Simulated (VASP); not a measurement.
# LaSi2Ru2 (I4/mmm) in VASP: single point with r2SCAN

Aim: the single point of LaSi2Ru2 with r2SCAN.

All numbers are computed with VASP 6.6.1; they aren't measurements. Logs are shortened: lines on timing, memory, paths and dates and some standing lists are left out, and cuts for length are marked.

## (1) The cell of the first run

Symmetry: I4/mmm, No. 139, tetragonal system. The conventional cell has a = 4.238 Å, b = 4.238 Å, c = 9.780 Å, α = 90.00°, β = 90.00°, γ = 90.00°. Si (site symmetry 4mm) has 4 Ru at 2.43 Å and 1 Si at 2.52 Å and 4 La at 3.25 Å within 3.3 Å. Within 3.3 Å of Ru (site symmetry -4m2) lie 4 Si at 2.43 Å and 4 Ru at 3.00 Å and 4 La at 3.24 Å. Within 4.3 Å of La (site symmetry 4/mmm) lie 8 Ru at 3.24 Å and 10 Si at 3.25 to 3.63 Å and 4 La at 4.24 Å.

## (2) Single point, r2SCAN

Contents of POSCAR:

```
LaSi2Ru2
1.0
    0.0000000000      4.2378620000      0.0000000000
    4.2378620000      0.0000000000      0.0000000000
    2.1189310000      2.1189310000     -4.8901160000
Si Ru La
2 2 1
Direct
    0.3710000000      0.3710000000      0.2580000000
    0.6290000000      0.6290000000      0.7420000000
    0.7500000000      0.2500000000      0.5000000000
    0.2500000000      0.7500000000      0.5000000000
    0.0000000000      0.0000000000      0.0000000000
```

Contents of INCAR.step1:

```
PREC = Accurate ; ENCUT = 520
ISMEAR = 1 ; SIGMA = 0.0323
LREAL = False ; LASPH = True
NELM = 60 ; NBANDS = 32
GGA = PE ; ALGO = Normal
EDIFF = 1E-4 ; LWAVE = True
LCHARG = False
```

Contents of INCAR.step2:

```
PREC = Accurate ; ENCUT = 520
EDIFF = 1E-7 ; ISMEAR = 1
SIGMA = 0.0323 ; LREAL = False
LASPH = True ; NELM = 60
ALGO = Normal ; ISIF = 2
LWAVE = False ; LCHARG = False
METAGGA = R2SCAN ; LMIXTAU = True
NBANDS = 32 ; ISTART = 1
```

Contents of KPOINTS:

```
regular mesh
0
Gamma
  7 7 7
```

Potentials or basis: VASP PAW PBE potentials, release 64 (Si, Ru_pv, La).

On the command line:

```sh
cat potpaw_PBE.64/Si/POTCAR potpaw_PBE.64/Ru_pv/POTCAR potpaw_PBE.64/La/POTCAR > POTCAR
cp INCAR.step1 INCAR
mpirun -np 1 vasp_std > vasp.out
cp INCAR.step2 INCAR
mpirun -np 1 vasp_std > vasp.out
```

OUTCAR:

```text
PREC = Accurate
   ENCUT = 520
   EDIFF = 1E-7
   ISMEAR = 1
   LREAL = False
   LASPH = True
   NELM = 60
   ISIF = 2
   METAGGA = R2SCAN
   ISTART = 1

 ion  position               nearest neighbor table
   1  0.371  0.371  0.258-   3 2.43   4 2.43   4 2.43   3 2.43   2 2.52   5 3.25   5 3.25   5 3.25
                             5 3.25
   2  0.629  0.629  0.742-   3 2.43   4 2.43   4 2.43   3 2.43   1 2.52   5 3.25   5 3.25   5 3.25
                             5 3.25
   3  0.750  0.250  0.500-   1 2.43   2 2.43   1 2.43   2 2.43   4 3.00   4 3.00   4 3.00   4 3.00
                             5 3.24   5 3.24   5 3.24   5 3.24
   4  0.250  0.750  0.500-   1 2.43   2 2.43   1 2.43   2 2.43   3 3.00   3 3.00   3 3.00   3 3.00
                             5 3.24   5 3.24   5 3.24   5 3.24
   5  0.000  0.000  0.000-   3 3.24   4 3.24   3 3.24   4 3.24   3 3.24   4 3.24   3 3.24   4 3.24
                             2 3.25   1 3.25   2 3.25   1 3.25   2 3.25   1 3.25   2 3.25   1 3.25

  LATTYP: Found a body centered tetragonal cell.
 ALAT       =     4.2378620000
 C/A-ratio  =     2.3078221990

  Lattice vectors:

 A1 = (  -2.1189310000,   2.1189310000,   4.8901160000)
 A2 = (   2.1189310000,  -2.1189310000,   4.8901160000)
 A3 = (   2.1189310000,   2.1189310000,  -4.8901160000)

Analysis of symmetry for initial positions (statically):
=====================================================================
 Subroutine PRICEL returns:
 Original cell was already a primitive cell.

 Routine SETGRP: Setting up the symmetry group for a
 body centered tetragonal supercell.

 Subroutine GETGRP returns: Found 16 space group operations
 (whereof 16 operations were pure point group operations)
 out of a pool of 16 trial point group operations.

The static configuration has the point symmetry D_4h.

Analysis of symmetry for dynamics (positions and initial velocities):
=====================================================================
 Subroutine PRICEL returns:
 Original cell was already a primitive cell.

 Routine SETGRP: Setting up the symmetry group for a
 body centered tetragonal supercell.

 Subroutine GETGRP returns: Found 16 space group operations
 (whereof 16 operations were pure point group operations)
 out of a pool of 16 trial point group operations.

The dynamic configuration has the point symmetry D_4h.

 Subroutine INISYM returns: Found 16 space group operations
 (whereof 16 operations are pure point group operations),
 and found     1 'primitive' translations

----------------------------------------------------------------------------------------

                                     Primitive cell

  volume of cell :      87.8239

  direct lattice vectors                    reciprocal lattice vectors
     0.000000000  4.237862000  0.000000000     0.000000000  0.235968042  0.102247063
     4.237862000  0.000000000  0.000000000     0.235968042  0.000000000  0.102247063
     2.118931000  2.118931000 -4.890116000     0.000000000  0.000000000 -0.204494127

  length of vectors
     4.237862000  4.237862000  5.735239460     0.257167998  0.257167998  0.204494127

  position of ions in fractional coordinates (direct lattice)
     0.371000000  0.371000000  0.258000000
     0.629000000  0.629000000  0.742000000
     0.750000000  0.250000000  0.500000000
     0.250000000  0.750000000  0.500000000
     0.000000000  0.000000000  0.000000000

  ion indices of the primitive-cell ions
   primitive index   ion index
                 1           1
                 2           2
                 3           3
                 4           4
                 5           5

----------------------------------------------------------------------------------------

 KPOINTS: regular mesh

Automatic generation of k-mesh.
 Grid dimensions read from file:
 generate k-points for:    7    7    7

 Generating k-lattice:

  Cartesian coordinates                     Fractional coordinates (reciprocal lattice)
     0.000000000  0.033709720  0.014606723     0.142857143  0.000000000 -0.000000000
     0.033709720  0.000000000  0.014606723     0.000000000  0.142857143 -0.000000000
     0.000000000  0.000000000 -0.029213447     0.000000000  0.000000000  0.142857143

  Length of vectors
     0.036738285  0.036738285  0.029213447

  Shift w.r.t. Gamma in fractional coordinates (k-lattice)
     0.000000000  0.000000000  0.000000000

 Subroutine IBZKPT returns following result:
 ===========================================

 Found     40 irreducible k-points:

 Following reciprocal coordinates:
            Coordinates               Weight
  0.000000  0.000000  0.000000      1.000000
  0.142857  0.000000  0.000000      8.000000
  0.285714  0.000000  0.000000      8.000000
  0.428571  0.000000  0.000000      8.000000
  0.142857  0.142857  0.000000      8.000000
  0.285714  0.142857  0.000000     16.000000
[... 16 lines left out ...]
  0.285714  0.285714  0.142857      8.000000
  0.428571  0.285714  0.142857     16.000000
 [... further k-points ...]
   k-points           NKPTS =     40   k-points in BZ     NKDIM =     40   number of bands    NBANDS=     32
   number of dos      NEDOS =    301   number of ions     NIONS =      5
   total plane-waves  NPLWV =  49152
   dimension x,y,z NGX =    32 NGY =   32 NGZ =   48
   dimension x,y,z NGXF=    64 NGYF=   64 NGZF=   96
   ions per type =               2   2   1
   NGX,Y,Z   is equivalent  to a cutoff of  12.55, 12.55, 13.91 a.u.
   NGXF,Y,Z  is equivalent  to a cutoff of  25.11, 25.11, 27.83 a.u.
 SYSTEM =  unknown system
   PREC   = accura    normal or accurate (medium, high low for compatibility)
   ISTART =      1    job   : 0-new  1-cont  2-samecut
   ICHARG =      0    charge: 1-file 2-atom 10-const
   ISPIN  =      1    spin polarized calculation?
   LNONCOLLINEAR =      F non collinear calculations
   LSORBIT =      F    spin-orbit coupling
   LASPH  =      T    aspherical Exc in radial PAW
   ENCUT  =  520.0 eV  38.22 Ry    6.18 a.u.   7.88  7.88 10.66*2*pi/ulx,y,z
   NELM   =     60;   NELMIN=  2; NELMDL=  0     # of ELM steps
   EDIFF  = 0.1E-06   stopping-criterion for ELM
   LREAL  =      F    real-space projection
   EDIFFG = 0.1E-05   stopping-criterion for IOM
   NSW    =      0    number of steps for IOM
   IBRION =     -1    ionic relax: 0-MD 1-quasi-New 2-CG
   NFREE  =      0    steps in history (QN), initial steepest desc. (CG)
   ISIF   =      2    stress and relaxation
   ISYM   =      2    0-nonsym 1-usesym 2-fastsym
   POTIM  = 0.5000    time-step for ionic-motion
   TEBEG  =    0.0;   TEEND  =   0.0 temperature during run
   PSTRESS=    0.0 pullay stress
   NELECT =      47.0000    total number of electrons
   NUPDOWN=      -1.0000    fix difference up-down
   EMIN   =  10.00;   EMAX   =-10.00  energy-range for DOS
   EFERMI =   0.00;   METHOD = LEGACY
   ISMEAR =     1;   SIGMA  =   0.03  broadening in eV -4-tet -1-fermi 0-gaus
   EFERMI_NEDOS =   21; number of points for ismear=-14 and -15
   IALGO  =     38    algorithm
   IMIX   =      4    mixing-type and parameters
     AMIX     =   0.40;   BMIX     =  1.00
     AMIX_MAG =   1.60;   BMIX_MAG =  1.00
  volume/ion in A,a.u.               =      17.56       118.53
  Fermi-wavevector in a.u.,A,eV,Ry     =   1.329137  2.511705 24.036134  1.766606
  Thomas-Fermi vector in A             =   2.458322
   LORBIT       =      0    0 simple, 1 ext, 2 COOP (PROOUT), +10 PAW based schemes
   METAGGA = R2SCAN    functional components
   LHFCALC =     F    Hartree Fock is set to
   AEXX    =    0.0000 exact exchange contribution
   IVDW    =     0    specifies the selected vdW correction
   LEPSILON=     F    determine dielectric tensor
   LRPA    =     F    only Hartree local field effects (RPA)
 non-spin polarized calculation
 Methfessel and Paxton  Order N= 1 SIGMA  =   0.03
  energy-cutoff  :      520.00
  volume of cell :       87.82
 maximum number of plane-waves:      2385
   NGX = 15   NGY = 15   NGZ = 21

 number of electron      47.0000007 magnetization

 Free energy of the ion-electron system (eV)
  ---------------------------------------------------
  ext. energy  EPLUGINS =         0.00000000
  ---------------------------------------------------
  free energy    TOTEN  =      -102.72808791 eV

  energy without entropy =     -102.72663892  energy(sigma->0) =     -102.72760492

 E-fermi :  10.0356     XC(G=0): -12.4945

 val. band max:       10.0336222830   @ k =  -0.1429   0.0000   0.2857
 cond. band min:      10.0369038976   @ k =   0.2857   0.1429   0.0000
 fundamental gap:      0.0032816146
 Fermi energy:        10.0355909842

 k-point     1 :       0.0000    0.0000    0.0000
  band No.  band energies     occupation
      1     -33.5315      2.00000
      2     -33.5315      2.00000
      3     -33.3371      2.00000
      4     -33.3371      2.00000
      5     -33.3281      2.00000
      6     -33.2803      2.00000
[... 24 lines left out ...]
     31      13.4021      0.00000
     32      13.4393      0.00000

 k-point     2 :       0.1429    0.0000    0.0000
  band No.  band energies     occupation
      1     -33.5229      2.00000
      2     -33.5220      2.00000
      3     -33.3478      2.00000
      4     -33.3468      2.00000
      5     -33.3257      2.00000
      6     -33.2825      2.00000
[... 24 lines left out ...]
     31      13.3986      0.00000
     32      13.4142      0.00000
[... 733 lines left out ...]
     31      13.2800      0.00000
     32      13.3142      0.00000

 k-point    24 :       0.4286    0.2857    0.1429
  band No.  band energies     occupation
      1     -33.5444      2.00000
      2     -33.5178      2.00000
      3     -33.3588      2.00000
      4     -33.3315      2.00000
      5     -33.3067      2.00000
      6     -33.3001      2.00000
[... 24 lines left out ...]
     31      13.2147      0.00000
     32      13.2504      0.00000

 [... further k-points ...]

------------------------ aborting loop because EDIFF is reached ----------------------------------------

  FORCE on cell =-STRESS in cart. coord.  units (eV):
  Direction    XX          YY          ZZ          XY          YZ          ZX
  --------------------------------------------------------------------------------------
  -------------------------------------------------------------------------------------
  Total       -1.0066094     -1.0066094      0.0208958      0.0000000      0.0000000      0.0000000
  in kB      -18.3636399    -18.3636399      0.3812030      0.0000000      0.0000000      0.0000000
  external PRESSURE =     -12.1153589 kB  Pullay stress =       0.0000000 kB

 VOLUME and BASIS-vectors are now :
 -----------------------------------------------------------------------------
  energy-cutoff  :      520.00
  volume of cell :       87.82
      direct lattice vectors                 reciprocal lattice vectors
     0.000000000  4.237862000  0.000000000     0.000000000  0.235968042  0.102247063
     4.237862000  0.000000000  0.000000000     0.235968042  0.000000000  0.102247063
     2.118931000  2.118931000 -4.890116000     0.000000000  0.000000000 -0.204494127

 POSITION                                       TOTAL-FORCE (eV/Angst)
 -----------------------------------------------------------------------------------
      2.11893      2.11893     -1.26165         0.000000      0.000000     -1.340632
      4.23786      4.23786     -3.62847        -0.000000     -0.000000      1.340632
      2.11893      4.23786     -2.44506        -0.000000     -0.000000      0.000000
      4.23786      2.11893     -2.44506         0.000000     -0.000000     -0.000000
      0.00000      0.00000      0.00000         0.000000      0.000000      0.000000
 -----------------------------------------------------------------------------------
    total drift:                               -0.000000     -0.000000     -0.000000

  FREE ENERGIE OF THE ION-ELECTRON SYSTEM (eV)
  ---------------------------------------------------
  free  energy   TOTEN  =      -102.7280879145 eV

  energy  without entropy=     -102.7266389206  energy(sigma->0) =     -102.72760492
```

It took 22 min on 1 thread of AMD EPYC, shared host; peak memory 0.28 GiB.

Results:

- Free energy: -102.7281 eV
- Pressure: -1.2 GPa
- Largest force: 1.341 eV/Å
- Band gap on the k mesh: zero (an odd number of electrons rules out a gap without spin polarisation)

Forces on the atoms (eV/Å):
```
Si   0.000  0.000 -1.341
Si   0.000  0.000  1.341
Ru   0.000  0.000  0.000
Ru   0.000  0.000  0.000
La   0.000  0.000  0.000
```

Stress tensor (GPa, compression positive):
```
-1.84  0.00  0.00
 0.00 -1.84  0.00
 0.00  0.00  0.04
```

Caveat: the PAW data sets were made with another functional, which shifts forces and pressure a little; spin-orbit coupling is left out, which moves the levels of the heavy elements.
